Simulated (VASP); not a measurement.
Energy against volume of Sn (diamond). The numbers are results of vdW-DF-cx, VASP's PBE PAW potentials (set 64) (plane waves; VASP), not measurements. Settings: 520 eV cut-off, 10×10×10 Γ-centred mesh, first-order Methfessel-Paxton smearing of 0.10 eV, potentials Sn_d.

```json
[
 {"V (Å³/atom)": "33.025", "E (eV/atom)": "-0.71893"},
 {"V (Å³/atom)": "34.079", "E (eV/atom)": "-0.73310"},
 {"V (Å³/atom)": "35.133", "E (eV/atom)": "-0.73774"},
 {"V (Å³/atom)": "36.187", "E (eV/atom)": "-0.73452"}
]
```

Fit these four points and predict the energy of the run at 37.241 Å³/atom.

A cubic in V^(−2/3), the third-order Birch-Murnaghan form, passes through the four points with V0 = 35.19 Å³/atom and B0 = 39 GPa, and gives -0.7248 eV/atom there. The run gave -0.7246 eV/atom, +0.2 meV/atom from the fit; all five points give B0 = 40 GPa.

The compound is Sn in the diamond structure, grey tin, stable below 13 °C. It was relaxed first.
